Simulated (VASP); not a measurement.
Data:

```xyz
2
Lattice="1.4804 -2.5641 0.0000 1.4804 2.5641 0.0000 0.0000 0.0000 5.4616" Properties=species:S:1:pos:R:3 pbc="T T T"
Cd     1.4804     0.8547     1.3654
Cd     1.4804    -0.8547     4.0962
```

Computed with PBE GGA with D3 dispersion (Becke-Johnson damping), VASP's PBE PAW potentials (set 64) (plane waves; VASP 6.6.1). Settings: 520 eV cut-off, 14×14×7 Γ-centred mesh, first-order Methfessel-Paxton smearing of 0.10 eV, potentials Cd.

Task: The ions and cell shape at fixed volume are relaxed. Which structure does the run end with?

Result: 
```xyz
2
Lattice="1.5086 -2.6130 0.0000 1.5086 2.6130 0.0000 0.0000 0.0000 5.2592" Properties=species:S:1:pos:R:3 pbc="T T T"
Cd     1.5086     0.8710     1.3148
Cd     1.5086    -0.8710     3.9444
```
Space group P6_3/mmc (194), at a tolerance of 0.03 Å.

Task: How much energy does the relaxation gain?

Result: The energy (σ→0) changes by -5.7 meV/atom, in 9 ionic steps.

The compound is Cd in the hcp structure. This cell is one point of a volume scan, at 0.97 of the reference volume. Symmetry was kept, so distortions that lower it aren't found.
